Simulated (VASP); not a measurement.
# HfBi2O2 (P-6m2) in VASP: single point with PBE

Aim: the single point of HfBi2O2 with PBE.

Everything below comes from runs of VASP 6.6.1. Logs are shortened: lines on timing, memory, paths and dates and some standing lists are left out, and cuts for length are marked.

## Step 1: The cell of the first run

The structure is hexagonal, space group P-6m2 (No. 187). Conventional cell: a = 3.243 Å, b = 3.243 Å, c = 11.533 Å, α = 90.00°, β = 90.00°, γ = 120.00°. Hf (site symmetry -6m2) has 6 O at 2.21 Å within 2.9 Å. Within 4.0 Å of Bi (site symmetry 3m) lie 7 Bi at 3.04 to 3.24 Å and 3 O at 3.61 Å. Within 2.9 Å of O (site symmetry 3m) lie 3 Hf at 2.21 Å and 1 O at 2.33 Å.

## Step 2: Single point, PBE

POSCAR reads:

```
HfBi2O2
1.0
    3.2432578661      0.0000000000      0.0000000000
   -1.6216289331      2.8087437031      0.0000000000
    0.0000000000      0.0000000000     11.5330489598
Hf Bi O
1 2 2
Direct
    0.3333333333      0.6666666667      0.5000000000
    0.0000000000      0.0000000000      0.8681778796
    0.0000000000      0.0000000000      0.1318221204
    0.6666666667      0.3333333333      0.3989515122
    0.6666666667      0.3333333333      0.6010484878
```

INCAR.step1 reads:

```
ALGO = Normal ; EDIFF = 1E-6
ENCUT = 520 ; GGA = PE
ISIF = 2 ; ISMEAR = 0
LASPH = T ; LCHARG = T
LMAXMIX = 4 ; LREAL = F
LWAVE = F ; NBANDS = 34
NELM = 80 ; PREC = Accurate
SIGMA = 0.1
```

KPOINTS.step1 reads:

```
k-points
0
Gamma
  12 12 4
```

INCAR.step2 reads:

```
ALGO = Normal ; EDIFF = 1E-6
ENCUT = 520 ; GGA = PE
ICHARG = 11 ; ISIF = 2
ISMEAR = -5 ; LASPH = T
LCHARG = F ; LMAXMIX = 4
LORBIT = 11 ; LREAL = F
LWAVE = F ; NEDOS = 2001
NELM = 80 ; PREC = Accurate
SIGMA = 0.1
```

KPOINTS.step2 reads:

```
k-points
0
Gamma
  18 18 6
```

Potentials or basis: VASP PAW PBE potentials, release 64 (Hf_pv, Bi_d, O).

The run is started by

```sh
cat potpaw_PBE.64/Hf_pv/POTCAR potpaw_PBE.64/Bi_d/POTCAR potpaw_PBE.64/O/POTCAR > POTCAR
cp INCAR.step1 INCAR
cp KPOINTS.step1 KPOINTS
mpirun -np 1 vasp_std > vasp.out
cp INCAR.step2 INCAR
cp KPOINTS.step2 KPOINTS
mpirun -np 1 vasp_std > vasp.out
```

OUTCAR:

```text
EDIFF = 1E-6
   ENCUT = 520
   GGA = PE
   ICHARG = 11
   ISIF = 2
   ISMEAR = -5
   LASPH = T
   LORBIT = 11
   LREAL = F
   NELM = 80
   PREC = Accurate

 ion  position               nearest neighbor table
   1  0.333  0.667  0.500-   4 2.21   5 2.21   4 2.21   5 2.21   4 2.21   5 2.21
   2  0.000  0.000  0.868-   3 3.04
   3  0.000  0.000  0.132-   2 3.04
   4  0.667  0.333  0.399-   1 2.21   1 2.21   1 2.21
   5  0.667  0.333  0.601-   1 2.21   1 2.21   1 2.21

  LATTYP: Found a hexagonal cell.
 ALAT       =     3.2432578661
 C/A-ratio  =     3.5560073963

  Lattice vectors:

 A1 = (   3.2432578661,   0.0000000000,   0.0000000000)
 A2 = (  -1.6216289331,   2.8087437031,   0.0000000000)
 A3 = (   0.0000000000,   0.0000000000,  11.5330489598)

Analysis of symmetry for initial positions (statically):
=====================================================================
 Subroutine PRICEL returns:
 Original cell was already a primitive cell.

 Routine SETGRP: Setting up the symmetry group for a
 hexagonal supercell.

 Subroutine GETGRP returns: Found 12 space group operations
 (whereof 12 operations were pure point group operations)
 out of a pool of 24 trial point group operations.

The static configuration has the point symmetry D_3h.

Analysis of symmetry for dynamics (positions and initial velocities):
=====================================================================
 Subroutine PRICEL returns:
 Original cell was already a primitive cell.

 Routine SETGRP: Setting up the symmetry group for a
 hexagonal supercell.

 Subroutine GETGRP returns: Found 12 space group operations
 (whereof 12 operations were pure point group operations)
 out of a pool of 24 trial point group operations.

The dynamic configuration has the point symmetry D_3h.

 Subroutine INISYM returns: Found 12 space group operations
 (whereof 12 operations are pure point group operations),
 and found     1 'primitive' translations

----------------------------------------------------------------------------------------

                                     Primitive cell

  volume of cell :     105.0601

  direct lattice vectors                    reciprocal lattice vectors
     3.243257866  0.000000000  0.000000000     0.308331943  0.178015530  0.000000000
    -1.621628933  2.808743703  0.000000000     0.000000000  0.356031061  0.000000000
     0.000000000  0.000000000 11.533048960     0.000000000  0.000000000  0.086707340

  length of vectors
     3.243257866  3.243257866 11.533048960     0.356031061  0.356031061  0.086707340

  position of ions in fractional coordinates (direct lattice)
     0.333333333  0.666666667  0.500000000
     0.000000000  0.000000000  0.868177880
     0.000000000  0.000000000  0.131822120
     0.666666667  0.333333333  0.398951512
     0.666666667  0.333333333  0.601048488

  ion indices of the primitive-cell ions
   primitive index   ion index
                 1           1
                 2           2
                 3           3
                 4           4
                 5           5

----------------------------------------------------------------------------------------

 KPOINTS: k-points

Automatic generation of k-mesh.
 Grid dimensions read from file:
 generate k-points for:   18   18    6

 Generating k-lattice:

  Cartesian coordinates                     Fractional coordinates (reciprocal lattice)
     0.017129552  0.009889752  0.000000000     0.055555556  0.000000000  0.000000000
     0.000000000  0.019779503  0.000000000     0.000000000  0.055555556  0.000000000
     0.000000000  0.000000000  0.014451223     0.000000000  0.000000000  0.166666667

  Length of vectors
     0.019779503  0.019779503  0.014451223

  Shift w.r.t. Gamma in fractional coordinates (k-lattice)
     0.000000000  0.000000000  0.000000000

 TETIRR: Found   1977 inequivalent tetrahedra from    11664

 Subroutine IBZKPT returns following result:
 ===========================================

 Found    148 irreducible k-points:

 Following reciprocal coordinates:
            Coordinates               Weight
  0.000000  0.000000  0.000000      1.000000
  0.055556  0.000000  0.000000      6.000000
  0.111111  0.000000  0.000000      6.000000
  0.166667  0.000000  0.000000      6.000000
  0.222222 -0.000000  0.000000      6.000000
  0.277778  0.000000  0.000000      6.000000
[... 16 lines left out ...]
  0.333333  0.111111  0.000000     12.000000
  0.388889  0.111111  0.000000     12.000000
 [... further k-points ...]
   k-points           NKPTS =    148   k-points in BZ     NKDIM =    148   number of bands    NBANDS=     31
   number of dos      NEDOS =   2001   number of ions     NIONS =      5
   total plane-waves  NPLWV =  51840
   dimension x,y,z NGX =    24 NGY =   24 NGZ =   90
   dimension x,y,z NGXF=    48 NGYF=   48 NGZF=  180
   ions per type =               1   2   2
   NGX,Y,Z   is equivalent  to a cutoff of  12.30, 12.30, 12.97 a.u.
   NGXF,Y,Z  is equivalent  to a cutoff of  24.60, 24.60, 25.95 a.u.
 SYSTEM =  unknown system
   PREC   = accura    normal or accurate (medium, high low for compatibility)
   ISTART =      0    job   : 0-new  1-cont  2-samecut
   ICHARG =     11    charge: 1-file 2-atom 10-const
   ISPIN  =      1    spin polarized calculation?
   LNONCOLLINEAR =      F non collinear calculations
   LSORBIT =      F    spin-orbit coupling
   LASPH  =      T    aspherical Exc in radial PAW
   ENCUT  =  520.0 eV  38.22 Ry    6.18 a.u.   6.03  6.03 21.44*2*pi/ulx,y,z
   NELM   =     80;   NELMIN=  2; NELMDL=  0     # of ELM steps
   EDIFF  = 0.1E-05   stopping-criterion for ELM
   LREAL  =      F    real-space projection
   EDIFFG = 0.1E-04   stopping-criterion for IOM
   NSW    =      0    number of steps for IOM
   IBRION =     -1    ionic relax: 0-MD 1-quasi-New 2-CG
   NFREE  =      0    steps in history (QN), initial steepest desc. (CG)
   ISIF   =      2    stress and relaxation
   ISYM   =      2    0-nonsym 1-usesym 2-fastsym
   POTIM  = 0.5000    time-step for ionic-motion
   TEBEG  =    0.0;   TEEND  =   0.0 temperature during run
   PSTRESS=    0.0 pullay stress
   NELECT =      52.0000    total number of electrons
   NUPDOWN=      -1.0000    fix difference up-down
   EMIN   =  10.00;   EMAX   =-10.00  energy-range for DOS
   EFERMI =   0.00;   METHOD = LEGACY
   ISMEAR =    -5;   SIGMA  =   0.10  broadening in eV -4-tet -1-fermi 0-gaus
   EFERMI_NEDOS =   21; number of points for ismear=-14 and -15
   IALGO  =     38    algorithm
   IMIX   =      4    mixing-type and parameters
     AMIX     =   0.40;   BMIX     =  1.00
     AMIX_MAG =   1.60;   BMIX_MAG =  1.00
  volume/ion in A,a.u.               =      21.01       141.80
  Fermi-wavevector in a.u.,A,eV,Ry     =   1.294981  2.447159 22.816638  1.676976
  Thomas-Fermi vector in A             =   2.426530
   LORBIT       =     11    0 simple, 1 ext, 2 COOP (PROOUT), +10 PAW based schemes
   GGA     = PE    functional components
   LHFCALC =     F    Hartree Fock is set to
   AEXX    =    0.0000 exact exchange contribution
   IVDW    =     0    specifies the selected vdW correction
   LEPSILON=     F    determine dielectric tensor
   LRPA    =     F    only Hartree local field effects (RPA)
 non-spin polarized calculation
 Fermi weights with tetrahedron method with Bloechl corrections
  energy-cutoff  :      520.00
  volume of cell :      105.06
 maximum number of plane-waves:      2886

 number of electron      52.0000010 magnetization

 Free energy of the ion-electron system (eV)
  ---------------------------------------------------
  ext. energy  EPLUGINS =         0.00000000
  ---------------------------------------------------
  free energy    TOTEN  =       -35.33416899 eV

  energy without entropy =      -35.33416899  energy(sigma->0) =      -35.33416899

 E-fermi :   6.1922     XC(G=0): -10.1559

 val. band max:        6.2075878684   @ k =   0.2778   0.1667   0.5000
 cond. band min:       6.1585971944   @ k =   0.1111   0.0000   0.5000
 fundamental gap:     -0.0489906740
 Fermi energy:         6.1922311220

 k-point     1 :       0.0000    0.0000    0.0000
  band No.  band energies     occupation
      1     -25.9625      2.00000
      2     -25.6052      2.00000
      3     -25.6052      2.00000
      4     -16.9414      2.00000
      5     -16.8570      2.00000
      6     -16.8570      2.00000
[... 23 lines left out ...]
     30      10.2706      0.00000
     31      10.2706      0.00000

 k-point     2 :       0.0556    0.0000    0.0000
  band No.  band energies     occupation
      1     -25.9581      2.00000
      2     -25.6260      2.00000
      3     -25.6092      2.00000
      4     -16.9364      2.00000
      5     -16.8582      2.00000
      6     -16.8484      2.00000
[... 23 lines left out ...]
     30      10.1735      0.00000
     31      10.3334      0.00000

 k-point     3 :       0.1111    0.0000    0.0000
  band No.  band energies     occupation
      1     -25.9454      2.00000
      2     -25.6854      2.00000
      3     -25.6206      2.00000
      4     -16.9249      2.00000
      5     -16.8591      2.00000
      6     -16.8530      2.00000
[... 23 lines left out ...]
     30       9.9877      0.00000
     31      10.3250      0.00000

 k-point     4 :       0.1667    0.0000    0.0000
  band No.  band energies     occupation
      1     -25.9259      2.00000
      2     -25.7747      2.00000
      3     -25.6381      2.00000
      4     -16.9182      2.00000
      5     -16.8631      2.00000
      6     -16.8499      2.00000
[... 23 lines left out ...]
     30       9.8748      0.00000
     31      10.0391      0.00000

 k-point     5 :       0.2222   -0.0000    0.0000
  band No.  band energies     occupation
      1     -25.9017      2.00000
      2     -25.8818      2.00000
      3     -25.6595      2.00000
      4     -16.9247      2.00000
      5     -16.8775      2.00000
      6     -16.8243      2.00000
[... 23 lines left out ...]
     30       9.8629      0.00000
     31      10.1017      0.00000
[... 542 lines left out ...]
     30       9.4765      0.00000
     31       9.9523      0.00000

 k-point    22 :       0.2778    0.1111    0.0000
  band No.  band energies     occupation
      1     -26.0935      2.00000
      2     -25.8450      2.00000
      3     -25.7396      2.00000
      4     -16.9191      2.00000
      5     -16.8802      2.00000
      6     -16.7796      2.00000
[... 23 lines left out ...]
     30       8.9080      0.00000
     31       9.8255      0.00000

 k-point    23 :       0.3333    0.1111    0.0000
  band No.  band energies     occupation
      1     -26.1640      2.00000
      2     -25.8261      2.00000
      3     -25.7622      2.00000
      4     -16.9305      2.00000
      5     -16.8902      2.00000
      6     -16.7897      2.00000
[... 23 lines left out ...]
     30       8.8035      0.00000
     31       9.6147      0.00000

 k-point    24 :       0.3889    0.1111    0.0000
  band No.  band energies     occupation
      1     -26.2094      2.00000
      2     -25.8138      2.00000
      3     -25.7770      2.00000
      4     -16.9381      2.00000
      5     -16.8970      2.00000
      6     -16.8010      2.00000
[... 23 lines left out ...]
     30       9.2964      0.00000
     31       9.3986      0.00000

 [... further k-points ...]

------------------------ aborting loop because EDIFF is reached ----------------------------------------

  FORCE on cell =-STRESS in cart. coord.  units (eV):
  Direction    XX          YY          ZZ          XY          YZ          ZX
  --------------------------------------------------------------------------------------
  -------------------------------------------------------------------------------------
  Total        0.6287915      0.6287915      0.1254202     -0.0000000      0.0000000     -0.0000000
  in kB        9.5891372      9.5891372      1.9126709     -0.0000000      0.0000000     -0.0000000
  external PRESSURE =       7.0303151 kB  Pullay stress =       0.0000000 kB

 VOLUME and BASIS-vectors are now :
 -----------------------------------------------------------------------------
  energy-cutoff  :      520.00
  volume of cell :      105.06
      direct lattice vectors                 reciprocal lattice vectors
     3.243257866  0.000000000  0.000000000     0.308331943  0.178015530  0.000000000
    -1.621628933  2.808743703  0.000000000     0.000000000  0.356031061  0.000000000
     0.000000000  0.000000000 11.533048960     0.000000000  0.000000000  0.086707340

 POSITION                                       TOTAL-FORCE (eV/Angst)
 -----------------------------------------------------------------------------------
     -0.00000      1.87250      5.76652        -0.000000     -0.000000      0.000000
      0.00000      0.00000     10.01274        -0.000000      0.000000      0.025493
      0.00000      0.00000      1.52031        -0.000000      0.000000     -0.025493
      1.62163      0.93625      4.60113         0.000000     -0.000000      0.060198
      1.62163      0.93625      6.93192         0.000000     -0.000000     -0.060198
 -----------------------------------------------------------------------------------
    total drift:                               -0.001397      0.000806      0.000000

  FREE ENERGIE OF THE ION-ELECTRON SYSTEM (eV)
  ---------------------------------------------------
  free  energy   TOTEN  =       -35.3341689881 eV

  energy  without entropy=      -35.3341689881  energy(sigma->0) =      -35.33416899

 total charge

# of ion       s       p       d       tot
------------------------------------------
    1        0.289   6.488   1.424   8.201
    2        1.554   1.363   9.928  12.844
    3        1.554   1.363   9.928  12.844
    4        1.565   3.418   0.000   4.982
    5        1.565   3.418   0.000   4.982
--------------------------------------------------
tot          6.525  16.049  21.280  43.854
```

It took 5.4 min on 1 thread of Intel Xeon Platinum 8259CL at 2.50GHz (Skylake/Cascade Lake), shared host; peak memory 0.55 GiB.

Results:

```yaml
Valence_electrons_inside_the_program's_atomic_spheres: Hf 8.20; Bi 12.84; O 4.98
```

Caveat: spin-orbit coupling is left out, which moves the levels of the heavy elements.
